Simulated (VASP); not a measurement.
These are PBEsol GGA, VASP's PBE PAW potentials (set 64) (plane waves; VASP) values and carry that method's errors.

A VASP calculation is set up with these files.

### KPOINTS
```
Regular mesh
0
Gamma
  5 5 1
```

### POSCAR
```
BN(110) slab
1
    4.2049088984     0.0000000000     0.0000000000
    0.0000000000     4.4035533330     0.0000000000
    0.0000000000     0.0000000000    25.1248194911
B N
16 16
Direct
  0.0237545065   0.8802859129   0.6688218480
  0.5237545065   0.6197140871   0.6688218480
  0.9986332526   0.4150141641   0.6286281869
  0.4986332526   0.0849858359   0.6286281869
  0.0006269124   0.9159313487   0.5755778757
  0.5006269124   0.5840686513   0.5755778757
  0.9997415666   0.4166534290   0.5254062473
  0.4997415666   0.0833465710   0.5254062473
  0.9997415666   0.9166534290   0.4745937527
  0.4997415666   0.5833465710   0.4745937527
  0.0006269124   0.4159313487   0.4244221243
  0.5006269124   0.0840686513   0.4244221243
  0.9986332526   0.9150141641   0.3713718131
  0.4986332526   0.5849858359   0.3713718131
  0.0237545065   0.3802859129   0.3311781520
  0.5237545065   0.1197140871   0.3311781520
  0.3566434911   0.9052856666   0.6755691049
  0.8566434911   0.5947143334   0.6755691049
  0.3718414286   0.4134999317   0.6279787088
  0.8718414286   0.0865000683   0.6279787088
  0.3745983731   0.9177085867   0.5757483544
  0.8745983731   0.5822914133   0.5757483544
  0.3741604691   0.4165730306   0.5254572244
  0.8741604691   0.0834269694   0.5254572244
  0.3741604691   0.9165730306   0.4745427756
  0.8741604691   0.5834269694   0.4745427756
  0.3745983731   0.4177085867   0.4242516456
  0.8745983731   0.0822914133   0.4242516456
  0.3718414286   0.9134999317   0.3720212912
  0.8718414286   0.5865000683   0.3720212912
  0.3566434911   0.4052856666   0.3244308951
  0.8566434911   0.0947143334   0.3244308951
```

**INCAR**
```
ALGO = Normal
DIPOL = 0.5 0.5 0.5
EDIFF = 1E-6
ENCUT = 450
GGA = PS
IDIPOL = 3
ISMEAR = 0
LASPH = .TRUE.
LCHARG = .FALSE.
LDIPOL = .TRUE.
LORBIT = 11
LREAL = Auto
LVHAR = .TRUE.
LWAVE = .FALSE.
NELM = 100
NELMIN = 4
PREC = Normal
SIGMA = 0.05
SYSTEM = BN(110) slab
```

POTCAR, in this order: B N (PBE.64 set). Program: vasp_std. Read from the step before: WAVECAR.

At this cut-off the stress carries a Pulay error, which pulls relaxed volumes low.

**Question.** Estimate the energy per atom (σ→0).

**Answer.** 
```
Quantity                       Result
---------------------  --------------
energy per atom (σ→0)  -8.973 eV/atom
```

OSZICAR:
```
       N       E                     dE             d eps       ncg     rms          rms(c)
DAV:   1    -0.287133834248E+03   -0.28713E+03   -0.11240E-05  1668   0.157E-02    0.438E-03
DAV:   2    -0.287133833991E+03    0.25758E-06   -0.12896E-06  1116   0.578E-03    0.224E-03
DAV:   3    -0.287133833882E+03    0.10904E-06   -0.77388E-07  1076   0.444E-03    0.857E-04
DAV:   4    -0.287133833888E+03   -0.60481E-08   -0.24382E-07  1060   0.235E-03
   1 F= -.28713383E+03 E0= -.28713383E+03  d E =-.343753E-15
```

The cell is a thin slab with vacuum, built from BN (wurtzite, a metastable high-pressure form): (110) face.
